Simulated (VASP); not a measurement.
Method: PBE GGA, VASP's PBE PAW potentials (set 64) (plane waves; VASP 6.6.1).

A VASP calculation is set up with these files.

POSCAR:
```
Mg2Ge
1.0
  0.0000000000   3.1950000000   3.1950000000
  3.1950000000   0.0000000000   3.1950000000
  3.1950000000   3.1950000000   0.0000000000
Mg Ge
2 1
Cart
  1.5975000000   1.5975000000   1.5975000000
  4.7925000000   4.7925000000   4.7925000000
  0.0000000000   0.0000000000   0.0000000000
```

### INCAR
```
! general
SYSTEM  = Mg2Ge
PREC    = Accurate
ENCUT   = 520   ! plane-wave cut-off (eV)
LREAL   = .FALSE.
LASPH   = .TRUE.   ! aspherical one-centre terms

! electronic loop
EDIFF   = 1E-6   ! SCF stop (eV)
NELM    = 100   ! most electronic steps
ALGO    = Normal
LMAXMIX = 4

! smearing
ISMEAR  = 0
SIGMA   = 0.05   ! width (eV)

! functional
GGA     = PE   ! PBE

! ions
IBRION  = 2   ! conjugate gradients
NSW     = 60   ! most ionic steps
ISIF    = 3
EDIFFG  = -0.02   ! ionic stop

! output
LWAVE   = .FALSE.
LCHARG  = .FALSE.
```

File KPOINTS:
```
Automatic mesh
0
Gamma
6 6 6
0 0 0
```

POTCAR, in this order: Mg Ge_d (PBE.64 set). Program: vasp_std.

Output

### OSZICAR
```
       N       E                     dE             d eps       ncg     rms          rms(c)
DAV:   1     0.799903447503E+02    0.79990E+02   -0.91825E+03   436   0.224E+03
DAV:   2     0.131065763157E+01   -0.78680E+02   -0.76332E+02   426   0.425E+02
DAV:   3    -0.852976516529E+01   -0.98404E+01   -0.97004E+01   496   0.100E+02
DAV:   4    -0.881653387800E+01   -0.28677E+00   -0.28666E+00   481   0.185E+01
DAV:   5    -0.882295856045E+01   -0.64247E-02   -0.64244E-02   542   0.292E+00    0.326E+00
DAV:   6    -0.841759189167E+01    0.40537E+00   -0.57523E-01   511   0.433E+00    0.172E+00
DAV:   7    -0.833411364000E+01    0.83478E-01   -0.29274E-01   516   0.380E+00    0.541E-01
DAV:   8    -0.833507191798E+01   -0.95828E-03   -0.18375E-02   496   0.234E+00    0.126E-01
DAV:   9    -0.833499598254E+01    0.75935E-04   -0.13821E-03   526   0.716E-01    0.281E-02
DAV:  10    -0.833501609968E+01   -0.20117E-04   -0.10085E-04   446   0.914E-02    0.117E-02
DAV:  11    -0.833502155983E+01   -0.54601E-05   -0.16696E-05   481   0.513E-02    0.389E-03
DAV:  12    -0.833502168712E+01   -0.12729E-06   -0.25886E-06   452   0.189E-02
   1 F= -.83350217E+01 E0= -.83349686E+01  d E =-.833502E+01
       N       E                     dE             d eps       ncg     rms          rms(c)
DAV:   1    -0.835383152607E+01   -0.18810E-01   -0.24826E-01   516   0.951E+00    0.745E-01
DAV:   2    -0.834025291782E+01    0.13579E-01   -0.23041E-02   496   0.268E+00    0.378E-01
DAV:   3    -0.833660084856E+01    0.36521E-02   -0.49573E-03   506   0.110E+00    0.113E-01
DAV:   4    -0.833619513838E+01    0.40571E-03   -0.36262E-04   481   0.316E-01    0.408E-02
DAV:   5    -0.833618225159E+01    0.12887E-04   -0.10844E-05   516   0.335E-02    0.148E-02
DAV:   6    -0.833618163064E+01    0.62095E-06   -0.17160E-06   266   0.255E-02
   2 F= -.83361816E+01 E0= -.83361408E+01  d E =-.115994E-02
```

**OUTCAR**
```
------------------------ aborting loop because EDIFF is reached ----------------------------------------
  FORCE on cell =-STRESS in cart. coord.  units (eV):
  Direction    XX          YY          ZZ          XY          YZ          ZX
  --------------------------------------------------------------------------------------
  Total        0.0179817      0.0179817      0.0179817     -0.0000000     -0.0000000      0.0000000
  in kB        0.4371134      0.4371134      0.4371134     -0.0000000     -0.0000000      0.0000000
  external PRESSURE =       0.4371134 kB  Pullay stress =       0.0000000 kB
  volume of cell :       65.91
      direct lattice vectors                 reciprocal lattice vectors
     0.000000000  3.206067774  3.206067774    -0.155954283  0.155954283  0.155954283
     3.206067774  0.000000000  3.206067774     0.155954283 -0.155954283  0.155954283
     3.206067774  3.206067774 -0.000000000     0.155954283  0.155954283 -0.155954283
  FREE ENERGIE OF THE ION-ELECTRON SYSTEM (eV)
  ---------------------------------------------------
  free  energy   TOTEN  =        -8.3361816306 eV

  energy  without entropy=       -8.3361000131  energy(sigma->0) =       -8.33614082

 reached required accuracy - stopping structural energy minimisation
```
(Selected blocks of OUTCAR.)

CONTCAR:
```
Mg2Ge
   1.00000000000000
     0.0000000000000000    3.2060677738853265    3.2060677738853265
     3.2060677738853265    0.0000000000000000    3.2060677738853265
     3.2060677738853265    3.2060677738853265   -0.0000000000000000
  Mg              Ge
     2     1
Direct
     0.2500000000000000    0.2500000000000000    0.2500000000000000
     0.7500000000000000    0.7500000000000000    0.7500000000000000
     1.0000000000000000    0.0000000000000000    0.0000000000000000
```

OUTCAR:
```
 val. band max:        3.4558612485   @ k =   0.0000   0.0000   0.0000

 cond. band min:       3.6062537655   @ k =   0.5000   0.5000   0.0000


 Fermi energy:         3.5310565243

 k-point     1 :       0.0000    0.0000    0.0000
  band No.  band energies     occupation
      1     -20.2323      2.00000
      2     -20.2323      2.00000
      3     -20.2323      2.00000
      4     -20.2149      2.00000
      5     -20.2149      2.00000
      6      -6.2337      2.00000
      7       3.4559      1.96658
      8       3.4559      1.96657
      9       3.4559      1.96657
     10       4.4207      0.00000
     11       6.2406      0.00000
     12       6.2406      0.00000
     13       6.2406      0.00000

 k-point     2 :       0.1667    0.0000    0.0000
  band No.  band energies     occupation
      1     -20.2323      2.00000
      2     -20.2321      2.00000
      3     -20.2321      2.00000
      4     -20.2148      2.00000
      5     -20.2148      2.00000
      6      -6.0095      2.00000
      7       1.5411      2.00000
      8       3.2044      2.00000
      9       3.2044      2.00000
     10       5.0117      0.00000
     11       6.6451      0.00000
     12       6.6451      0.00000
     13       7.1468      0.00000

 k-point     3 :       0.3333    0.0000    0.0000
  band No.  band energies     occupation
      1     -20.2321      2.00000
      2     -20.2315      2.00000
      3     -20.2315      2.00000
      4     -20.2147      2.00000
      5     -20.2147      2.00000
      6      -5.4345      2.00000
      7      -0.4507      2.00000
      8       2.8564      2.00000
      9       2.8564      2.00000
     10       4.5850      0.00000
     11       6.4630      0.00000
     12       6.4630      0.00000
     13       8.5130      0.00000

 k-point     4 :       0.5000    0.0000    0.0000
  band No.  band energies     occupation
      1     -20.2321      2.00000
      2     -20.2313      2.00000
      3     -20.2313      2.00000
...
```

The compound is Mg2Ge in the antifluorite structure. This run relaxes it. Symmetry was kept, so distortions that lower it aren't found. The start is the result of an earlier pass.
